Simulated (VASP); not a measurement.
# Band-edge properties of SnMo, part 3 of 3

Aim: the gap of SnMo, the masses at its band edges and their response to strain. The cell is generated by rule, not measured, and may not be a known phase.

VASP 6.6.1, plane waves and PAW; the level of theory is named at each step.

Still holding for the runs below: The k-mesh is coarse for a metal.

So far. Step 3 (Bands on a dense mesh): At -20.5 GPa the cell is away from the equilibrium volume of this level: left free, it would shrink.

The structure was built from a prototype and need not be the compound's stable phase.

## Step 6: Bands with HSE06

This step: HSE06; plane waves and PAW (Mo_sv, Sn_d); invented cell (VASP 6.6.1).

A quarter of screened exact exchange corrects much of the semilocal gap error; its cost forces a coarser mesh.

File INCAR:

```
SYSTEM = SnMo
PREC = Accurate
ENCUT = 400
EDIFF = 1E-06
NELM = 100
ISMEAR = 0
SIGMA = 0.02
LREAL = .FALSE.
ALGO = Normal
LHFCALC = .TRUE.
AEXX = 0.25
GGA = PE
HFSCREEN = 0.2
LASPH = .TRUE.
NBANDS = 20
PRECFOCK = Fast
LORBIT = 11
LWAVE = .FALSE.
LCHARG = .FALSE.
KPAR = 4
ISIF = 2
```

File POSCAR:

```
SnMo
1.0
    0.0000000000      2.9500000000      2.9500000000
    2.9500000000      0.0000000000      2.9500000000
    2.9500000000      2.9500000000      0.0000000000
Mo Sn
1 1
Direct
    0.0000000000      0.0000000000      0.0000000000
    0.5000000000      0.5000000000      0.5000000000
```

File KPOINTS:

```
Automatic mesh
0
Gamma
4 4 4
0 0 0
```

File KPOINTS_OPT:

```
Line mode
8
Line-mode
Reciprocal
  0.00000000   0.00000000   0.00000000 GAMMA
  0.50000000   0.00000000   0.50000000 X

  0.50000000   0.00000000   0.50000000 X
  0.50000000   0.25000000   0.75000000 W

  0.50000000   0.25000000   0.75000000 W
  0.37500000   0.37500000   0.75000000 K

  0.37500000   0.37500000   0.75000000 K
  0.00000000   0.00000000   0.00000000 GAMMA

  0.00000000   0.00000000   0.00000000 GAMMA
  0.50000000   0.50000000   0.50000000 L

  0.50000000   0.50000000   0.50000000 L
  0.62500000   0.25000000   0.62500000 U

  0.62500000   0.25000000   0.62500000 U
  0.50000000   0.25000000   0.75000000 W

  0.50000000   0.25000000   0.75000000 W
  0.50000000   0.50000000   0.50000000 L

  0.50000000   0.50000000   0.50000000 L
  0.37500000   0.37500000   0.75000000 K

  0.62500000   0.25000000   0.62500000 U
  0.50000000   0.00000000   0.50000000 X
```

The projector-augmented-wave data sets are Mo_sv and Sn_d (LDA family, release 64).

The WAVECAR or CHGCAR of an earlier step is read.

Run with:

```console
$ mpirun -np 4 vasp_std
```

Log:

```text
[banner, memory and clock lines left out]
running    4 mpi-ranks, on    1 nodes
 distrk:  each k-point on    1 cores,    4 groups
 distr:  one band on    1 cores,    1 groups

 POSCAR found type information on POSCAR MoSn
 POSCAR found :  2 types and       2 ions
 [... a notice as in an earlier step ...]

 LDA part: xc-table for (Slater+PW92), standard interpolation
 found WAVECAR, reading the header
 POSCAR, INCAR and KPOINTS ok, starting setup
 FFT: planning ... GRIDC
 FFT: planning ... GRID_SOFT
 FFT: planning ... GRID
 reading WAVECAR
 the WAVECAR file was read successfully
 initial charge from wavefunction
 entering main loop
       N       E                     dE             d eps       ncg     rms          rms(c)
DAV:   1    -0.145351300809E+02   -0.14535E+02   -0.49514E-01   348   0.628E+00    0.112E+00
DAV:   2    -0.145195730683E+02    0.15557E-01   -0.69233E-02   340   0.226E+00    0.506E-01
DAV:   3    -0.145254028531E+02   -0.58298E-02   -0.63026E-03   352   0.412E-01    0.474E-01
DAV:   4    -0.145267043038E+02   -0.13015E-02   -0.60663E-03   360   0.436E-01    0.318E-01
DAV:   5    -0.145268384336E+02   -0.13413E-03   -0.54118E-04   332   0.131E-01    0.198E-01
DAV:   6    -0.145267493668E+02    0.89067E-04   -0.12952E-04   340   0.112E-01    0.115E-01
DAV:   7    -0.145267348712E+02    0.14496E-04   -0.13976E-05   380   0.285E-02    0.697E-02
DAV:   8    -0.145267278845E+02    0.69867E-05   -0.43000E-06   296   0.174E-02    0.421E-02
DAV:   9    -0.145267265515E+02    0.13330E-05   -0.14097E-06   180   0.122E-02    0.250E-02
DAV:  10    -0.145267263020E+02    0.24946E-06   -0.72927E-07   180   0.855E-03
   1 F= -.14526726E+02 E0= -.14526064E+02  d E =-.132554E-02
 Start KPOINTS_OPT (optional k-point list driver)
k-point batch [1-8\80]
       N       E                     dE             ncg
DAV:   1    -0.966326745186E+03   -0.43847E+04      332
DAV:   2    -0.317491436412E+04   -0.22086E+04      324
DAV:   3    -0.334419892266E+04   -0.16928E+03      356
DAV:   4    -0.335072152760E+04   -0.65226E+01      356
DAV:   5    -0.335086418175E+04   -0.14265E+00      360
DAV:   6    -0.335086903815E+04   -0.48564E-02      352
DAV:   7    -0.335086934698E+04   -0.30883E-03      448
DAV:   8    -0.335086935318E+04   -0.61976E-05      280
DAV:   9    -0.335086935330E+04   -0.12477E-06      204
[...]
k-point batch [73-80\80]
       N       E                     dE             ncg
DAV:   1    -0.987912945921E+03   -0.79259E+04      328
DAV:   2    -0.318214189766E+04   -0.21942E+04      332
DAV:   3    -0.334753964785E+04   -0.16540E+03      344
DAV:   4    -0.335412713322E+04   -0.65875E+01      352
DAV:   5    -0.335425193544E+04   -0.12480E+00      352
DAV:   6    -0.335425648323E+04   -0.45478E-02      392
DAV:   7    -0.335425666635E+04   -0.18313E-03      424
DAV:   8    -0.335425667002E+04   -0.36691E-05      272
DAV:   9    -0.335425667013E+04   -0.10138E-06      188
```

It took 9.6 min on 4 MPI ranks of Intel Xeon Platinum 8259CL at 2.50GHz (Skylake/Cascade Lake), shared host; peak memory 1 GiB.

OUTCAR, selected parts (step 6):

```text
   k-points           NKPTS =      8   k-points in BZ     NKDIM =     64   number of bands    NBANDS=     20

   NELECT =      28.0000    total number of electrons

  exchange ACFDT corr.  =         0.00000000  see jH, gK, PRB 81, 115126

 E-fermi :   7.1184

 k-point     1 :       0.0000    0.0000    0.0000
  band No.  band energies     occupation
    ...
     11       6.2484      2.00000
     12       6.2484      2.00000
     13       6.2484      2.00000
     14       6.3903      2.00000
     15       6.3903      2.00000
     16      10.2266      0.00000
     17      10.2266      0.00000
     18      10.2266      0.00000
     19      14.4750      0.00000
     20      15.2926      0.00000

  Total       -6.1763532     -6.1763532     -6.1763532      0.0000000     -0.0000000      0.0000000
  in kB     -192.7288191   -192.7288191   -192.7288191      0.0000000     -0.0000000      0.0000000
  external PRESSURE =    -192.7288191 kB  Pullay stress =       0.0000000 kB

 POSITION                                       TOTAL-FORCE (eV/Angst)
 -----------------------------------------------------------------------------------
      0.00000      0.00000      0.00000        -0.000000      0.000000      0.000000
      2.95000      2.95000      2.95000         0.000000     -0.000000     -0.000000
 -----------------------------------------------------------------------------------
    total drift:                                0.000001      0.000001      0.000001

  FREE ENERGIE OF THE ION-ELECTRON SYSTEM (eV)
  ---------------------------------------------------
  free  energy   TOTEN  =       -14.5267263020 eV

  energy  without entropy=      -14.5254007659  energy(sigma->0) =      -14.52606353

[... 7 parts as in an earlier step ...]

[... 9 further parts left out ...]
```

The k-mesh is coarse for exact exchange; levels may shift by about 0.1 eV on a finer one.

This step gave:

```yaml
scf_cycles: 10
free_energy_toten: -14.53 eV
energy_at_zero_smearing: -14.53 eV
fermi_energy: 7.118 eV
pressure: -19.27 GPa
```

The electronic bands at the labelled points (eV, zero at the Fermi level; # counts the bands kept):

```
          point      #1     #2     #3     #4     #5     #6    #7    #8
              Γ  -10.11  -0.87  -0.87  -0.87  -0.73  -0.73  3.11  3.11
0.57 of the way   -8.75  -3.20  -1.54  -0.72  -0.72  -0.37  2.49  2.49
              X   -7.90  -3.19  -1.89  -0.13   0.27   0.27  0.90  0.90
0.43 of the way   -7.77  -3.12  -2.17  -1.50   0.55   0.90  0.92  0.96
              W   -7.52  -2.78  -2.78  -2.64   0.90   0.98  0.98  1.12
0.57 of the way   -7.57  -3.03  -2.96  -2.05   0.26   0.69  1.26  1.61
              K   -7.59  -3.11  -3.01  -1.80  -0.05   0.64  1.33  1.70
0.43 of the way   -8.48  -3.31  -2.31  -2.16  -0.21   0.31  1.74  2.66
              Γ  -10.11  -0.87  -0.87  -0.87  -0.73  -0.73  3.11  3.11
0.43 of the way   -9.44  -1.97  -1.68  -1.68  -0.44  -0.44  1.58  4.56
              L   -7.51  -4.95  -2.60  -2.60   0.36   0.36  1.19  5.20
0.43 of the way   -7.51  -4.54  -2.65  -2.42   0.32   0.40  1.07  3.97
              U   -7.59  -3.11  -3.01  -1.80  -0.05   0.64  1.33  1.70
0.43 of the way   -7.57  -3.03  -2.96  -2.05   0.26   0.69  1.26  1.61
              W   -7.52  -2.78  -2.78  -2.64   0.90   0.98  0.98  1.12
0.43 of the way   -7.52  -4.03  -2.69  -2.30   0.38   0.46  0.99  3.19
              L   -7.51  -4.95  -2.60  -2.60   0.36   0.36  1.19  5.20
0.43 of the way   -7.51  -4.54  -2.65  -2.42   0.32   0.40  1.07  3.97
              K   -7.59  -3.11  -3.01  -1.80  -0.05   0.64  1.33  1.70
      jump to U   -7.59  -3.11  -3.01  -1.80  -0.05   0.64  1.33  1.70
0.57 of the way   -7.83  -3.15  -2.09  -0.88  -0.03   0.85  0.98  1.19
              X   -7.90  -3.19  -1.89  -0.13   0.27   0.27  0.90  0.90
```

Of the projections kept (Mo, Sn), the largest for each band there; the rest of the weight can lie on other orbitals:

```
point       #1       #2       #3       #4       #5       #6       #7       #8
    Γ  Sn 0.84  Mo 0.96  Mo 0.96  Mo 0.96  Mo 0.94  Mo 0.94  Sn 0.94  Sn 0.94
    X  Sn 0.78  Sn 0.81  Mo 0.94  Mo 0.95  Sn 0.86  Sn 0.86  Mo 1.00  Mo 1.00
    W  Sn 0.82  Mo 0.51  Mo 0.51  Mo 0.64  Mo 1.00  Mo 0.83  Mo 0.83  Mo 0.88
    K  Sn 0.82  Mo 0.58  Sn 0.63  Mo 0.72  Mo 0.83  Mo 1.00  Mo 0.94  Mo 0.87
    Γ  Sn 0.84  Mo 0.96  Mo 0.96  Mo 0.96  Mo 0.94  Mo 0.94  Sn 0.94  Sn 0.94
    L  Sn 0.95  Mo 0.51  Mo 0.74  Mo 0.74  Mo 1.00  Mo 1.00  Mo 0.95  Sn 0.87
```

The electronic bands as a text plot (rows in eV, shown from -8.0 to 1.8 only):

```
    1.6 |        *     *******       *         *** *          *
    1.2 |       *   ******            **************************
    0.8 |        *********                    *******        ****
    0.3 |        ***   *  ****          ******  *   *********   *
   -0.1 |      ***      ** ****       **      **             ***
   -0.5 |  *****  *           **    **                          *
   -0.9 |******                *****                           *
   -1.3 |  **                  *    *
   -1.7 |  * ***** *     *    **     *         *              *
   -2.1 |         ***  ** * ***      **      ** *   *      *** **
   -2.5 |   *       ***    ****        ******    *** *******
   -2.9 |           *******           *      ********       ***
   -3.3 |    *******        **                *    *         * **
   -3.7 |                 **           *     *      *       *
   -4.1 |                                                  *
   -4.5 |                               *   *        **   *
   -4.9 |                                ***           ***
   -5.4 |
   -5.8 |
   -6.2 |
   -6.6 |
   -7.0 |
   -7.4 |            **** *              ****** **************
   -7.8 |       *****    * *            *      *              ***
         Γ       X    W  K        Γ      L     U  W     L   K|U X
```

## Step 7: What came out

| Item | Value |
| --- | --- |
| gap, LDA | none |
| gap with spin-orbit coupling | none |
| gap, HSE06 without spin-orbit coupling | none |

**Reading.** At this level the bands overlap or touch. Masses were not obtained, since there is no gap at this level. The strain response was not obtained, since there is no gap at this level.

[Lines on the potential files, build, host, timing and source positions are cut from VASP's logs without a mark.]

[Logs are printed without paths, hosts, clocks, repeated set-up lines and the standing remarks that a program may print on its own settings, such as how far it seeks lower states.]

[Hosts, paths, dates, database ids (printed as entryN), source tags and the programs' standing remarks are cut or masked in the printed files.]

[In band tables of VASP the shares of atoms and orbitals are scaled to a sum of 1 inside the atoms' spheres.]
